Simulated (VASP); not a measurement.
Consider the following.

```
CELL_PARAMETERS angstrom
      1.86489    -3.23008     0.00000
      1.86489     3.23008     0.00000
      0.00000     0.00000     5.90133
ATOMIC_POSITIONS crystal
  Tl 0.33333 0.66667 0.25000
  Tl 0.66667 0.33333 0.75000
```

All values below come from RPBE GGA, VASP's PBE PAW potentials (set 64) (plane waves; VASP). Settings: 520 eV cut-off, 12×12×7 Γ-centred mesh, first-order Methfessel-Paxton smearing of 0.10 eV, potentials Tl_d.

**Question.** The ions and cell shape at fixed volume are relaxed. Which structure does the run end with?

**Answer.** 
```
CELL_PARAMETERS angstrom
      1.89905    -3.28925     0.00000
      1.89905     3.28925     0.00000
      0.00000     0.00000     5.69094
ATOMIC_POSITIONS crystal
  Tl 0.33333 0.66667 0.25000
  Tl 0.66667 0.33333 0.75000
```
Space group P6_3/mmc (194), at a tolerance of 0.03 Å.

**Question.** How much energy does the relaxation gain?

**Answer.** The energy (σ→0) changes by -5.5 meV/atom, in 3 ionic steps.

| step | E(σ→0) (eV) | max force (eV/Å) | pressure (GPa) | volume (Å³) |
|---|---|---|---|---|
| 1 | -3.6588 | 0.000 | -1.02 | 71.10 |
| 2 | -3.6636 | 0.000 | -1.01 | 71.10 |
| 3 | -3.6699 | 0.000 | -0.92 | 71.10 |

The compound is Tl in the hcp structure. This cell is one point of a volume scan, at 1.06 of the reference volume. Symmetry was kept, so distortions that lower it aren't found.
